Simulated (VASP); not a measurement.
A 63-atom supercell of C (diamond) holds N on the C site with a neighbouring C vacancy in charge state +0. It is relaxed twice with PBE, with the total moment held at 1 and at 3 μB. The energies are single points at these geometries, computed with HSE06 screened hybrid, VASP's PBE PAW potentials (set 64) (plane waves; VASP 6.6.1). Settings: PREC = Normal, LREAL = Auto, ISYM = 0, EDIFF = 1E-5, 400 eV cut-off, 1×1×1 Γ-centred mesh, Gaussian smearing of 0.050 eV, potentials C N.

The supercell is sampled at Γ alone, which is coarse: total energies, pressure and levels can be off, energies of defects by several tenths of an eV.

Task: Which spin state lies lower, and by how much?

Result: The state with 1 μB lies lower, by 0.52 eV.

The cell is a supercell with a defect, built from C (diamond). The cell's shape and the atoms' positions come from PBE, not from HSE06.
